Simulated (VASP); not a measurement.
Method: revTPSS meta-GGA, VASP's PBE PAW potentials (set 64) (plane waves; VASP).

VASP ran on this input.

POSCAR:
```
KBr
1
    0.0000000000     3.3459642873     3.3459642873
    3.3459642873    -0.0000000000     3.3459642873
    3.3459642873     3.3459642873    -0.0000000000
K Br
1 1
Direct
  0.0000000000   0.0000000000   0.0000000000
  0.5000000000   0.5000000000   0.5000000000
```

INCAR:
```
! general
SYSTEM   =  KBr
PREC     =  Accurate
ENCUT    =  520
LREAL    =  .FALSE.
LASPH    =  .TRUE.

! electronic loop
EDIFF    =  1E-6
NELM     =  100
ALGO     =  Normal
LMAXMIX  =  4
LMIXTAU  =  .TRUE.

! smearing
ISMEAR   =  0
SIGMA    =  0.05

! functional
METAGGA  =  RTPSS

! ions
IBRION   =  2
NSW      =  60
ISIF     =  3
EDIFFG   =  -0.01

! output
LWAVE    =  .FALSE.
LCHARG   =  .FALSE.
```

KPOINTS:
```
Automatic mesh
0
Gamma
6 6 6
0 0 0
```

POTCAR, in this order: K_sv Br (PBE.64 set). Program: vasp_std.

Output

OUTCAR:
```
 ion  position               nearest neighbor table
   1  0.000  0.000  0.000-
   2  0.500  0.500  0.500-
  LATTYP: Found a face centered cubic cell.
 ALAT       =     6.6919285746
 Subroutine PRICEL returns:
 Original cell was already a primitive cell.
 Subroutine GETGRP returns: Found 48 space group operations
The static configuration has the point symmetry O_h .
The dynamic configuration has the point symmetry O_h .
 Subroutine INISYM returns: Found 48 space group operations
 Subroutine IBZKPT returns following result:
 Found     16 irreducible k-points:

 Following reciprocal coordinates:
            Coordinates               Weight
  0.000000  0.000000  0.000000      1.000000
  0.166667  0.000000  0.000000      8.000000
  0.333333  0.000000  0.000000      8.000000
  0.500000  0.000000  0.000000      4.000000
  0.166667  0.166667  0.000000      6.000000
  0.333333  0.166667  0.000000     24.000000
  0.500000  0.166667  0.000000     24.000000
 -0.333333  0.166667  0.000000     24.000000
 -0.166667  0.166667  0.000000     12.000000
  0.333333  0.333333  0.000000      6.000000
  0.500000  0.333333  0.000000     24.000000
 -0.333333  0.333333  0.000000     12.000000
  0.500000  0.500000  0.000000      3.000000
  0.500000  0.333333  0.166667     24.000000
 -0.333333  0.333333  0.166667     24.000000
 -0.333333  0.500000  0.166667     12.000000
   k-points           NKPTS =     16   k-points in BZ     NKDIM =     16   number of bands    NBANDS=     12
   number of dos      NEDOS =    301   number of ions     NIONS =      2
   total plane-waves  NPLWV =  46656
   dimension x,y,z NGX =    36 NGY =   36 NGZ =   36
   dimension x,y,z NGXF=    72 NGYF=   72 NGZF=   72
   ions per type =               1   1
   PREC   = accura    normal or accurate (medium, high low for compatibility)
   ISTART =      0    job   : 0-new  1-cont  2-samecut
   ICHARG =      2    charge: 1-file 2-atom 10-const
   ISPIN  =      1    spin polarized calculation?
   LNONCOLLINEAR =      F non collinear calculations
   LSORBIT =      F    spin-orbit coupling
   INIWAV =      1    electr: 0-lowe 1-rand  2-diag
   ENCUT  =  520.0 eV  38.22 Ry    6.18 a.u.   8.80  8.80  8.80*2*pi/ulx,y,z
   NELM   =    100;   NELMIN=  2; NELMDL= -5     # of ELM steps
   EDIFF  = 0.1E-05   stopping-criterion for ELM
   LREAL  =      F    real-space projection
   NLSPLINE    = F    spline interpolate recip. space projectors
   LMAXMIX     =    4 max onsite mixed and CHGCAR
   VOSKOWN=      0    Vosko Wilk Nusair interpolation
   EDIFFG = -.1E-01   stopping-criterion for IOM
   NSW    =     60    number of steps for IOM
   NBLOCK =      1;   KBLOCK =     60    inner block; outer block
   IBRION =      2    ionic relax: 0-MD 1-quasi-New 2-CG
   NFREE  =      1    steps in history (QN), initial steepest desc. (CG)
   ISIF   =      3    stress and relaxation
   ISYM   =      2    0-nonsym 1-usesym 2-fastsym
   TEIN   =    0.0    initial temperature
   TEBEG  =    0.0;   TEEND  =   0.0 temperature during run
   SMASS  =  -3.00    Nose mass-parameter (am)
   PSTRESS=    0.0 pullay stress
   NELECT =      16.0000    total number of electrons
   EFERMI =   0.00;   METHOD = LEGACY
   ISMEAR =     0;   SIGMA  =   0.05  broadening in eV -4-tet -1-fermi 0-gaus
   IALGO  =     38    algorithm
   LDIAG  =      T    sub-space diagonalisation (order eigenvalues)
   IMIX   =      4    mixing-type and parameters
     AMIX     =   0.40;   BMIX     =  1.00
     AMIX_MAG =   1.60;   BMIX_MAG =  1.00
     AMIN     =   0.10
   METAGGA = RTPSS    functional components
   VOSKOWN =     0    Vosko Wilk Nusair interpolation
   LHFCALC =     F    Hartree Fock is set to
...
```

File OSZICAR:
```
       N       E                     dE             d eps       ncg     rms          rms(c)
DAV:   1     0.116783085785E+03    0.11678E+03   -0.78931E+03   632   0.199E+03
DAV:   2     0.141237059454E+02   -0.10266E+03   -0.94671E+02   648   0.327E+02
DAV:   3     0.410307670839E+01   -0.10021E+02   -0.99549E+01   656   0.116E+02
DAV:   4     0.357799381495E+01   -0.52508E+00   -0.52250E+00   696   0.232E+01
DAV:   5     0.354712148846E+01   -0.30872E-01   -0.30801E-01   584   0.612E+00    0.109E+02
DAV:   6     0.191948628248E+01   -0.16276E+01   -0.12208E+02   432   0.168E+02    0.413E+01
DAV:   7     0.105894800394E+01   -0.86054E+00   -0.17113E+00   516   0.101E+01    0.283E+01
DAV:   8     0.117467844858E+01    0.11573E+00   -0.17094E-01   532   0.494E+00    0.217E+01
DAV:   9     0.107915140409E+01   -0.95527E-01   -0.10684E-01   448   0.422E+00    0.796E+00
DAV:  10     0.103759424064E+01   -0.41557E-01   -0.53424E-02   416   0.260E+00    0.119E+00
DAV:  11     0.104679598176E+01    0.92017E-02   -0.86856E-02   564   0.403E+00    0.378E-01
DAV:  12     0.101607612904E+01   -0.30720E-01   -0.27949E-02   456   0.266E+00    0.167E-01
DAV:  13     0.101780624539E+01    0.17301E-02   -0.10150E-02   564   0.129E+00    0.114E+00
DAV:  14     0.101051429265E+01   -0.72920E-02   -0.17391E-03   492   0.604E-01    0.576E-01
DAV:  15     0.100902725033E+01   -0.14870E-02   -0.44200E-04   464   0.337E-01    0.290E-01
DAV:  16     0.100913962277E+01    0.11237E-03   -0.77930E-05   488   0.135E-01    0.209E-02
DAV:  17     0.100898152908E+01   -0.15809E-03   -0.66904E-05   648   0.930E-02    0.131E-02
DAV:  18     0.100896604132E+01   -0.15488E-04   -0.95622E-06   628   0.344E-02    0.911E-03
DAV:  19     0.100895835066E+01   -0.76907E-05   -0.73196E-06   432   0.368E-02    0.142E-02
DAV:  20     0.100895725284E+01   -0.10978E-05   -0.31993E-07   340   0.691E-03    0.991E-03
DAV:  21     0.100895707844E+01   -0.17441E-06   -0.14818E-07   276   0.465E-03
   1 F= 0.10089571E+01 E0= 0.10089571E+01  d E =0.100896E+01
```

### OUTCAR
```
------------------------ aborting loop because EDIFF is reached ----------------------------------------
  FORCE on cell =-STRESS in cart. coord.  units (eV):
  Direction    XX          YY          ZZ          XY          YZ          ZX
  --------------------------------------------------------------------------------------
  Total        0.0082782      0.0082782      0.0082782     -0.0000000     -0.0000000      0.0000000
  in kB        0.1770323      0.1770323      0.1770323     -0.0000000     -0.0000000      0.0000000
  external PRESSURE =       0.1770323 kB  Pullay stress =       0.0000000 kB
  volume of cell :       74.92
      direct lattice vectors                 reciprocal lattice vectors
     0.000000000  3.345964287  3.345964287    -0.149433753  0.149433753  0.149433753
     3.345964287  0.000000000  3.345964287     0.149433753 -0.149433753  0.149433753
     3.345964287  3.345964287  0.000000000     0.149433753  0.149433753 -0.149433753
  FREE ENERGIE OF THE ION-ELECTRON SYSTEM (eV)
  ---------------------------------------------------
  free  energy   TOTEN  =         1.0089570784 eV

  energy  without entropy=        1.0089570784  energy(sigma->0) =        1.00895708

 reached required accuracy - stopping structural energy minimisation
```
(Selected blocks of OUTCAR.)

The compound is KBr in the rock salt structure. It was relaxed first. The start is the result of an earlier pass.
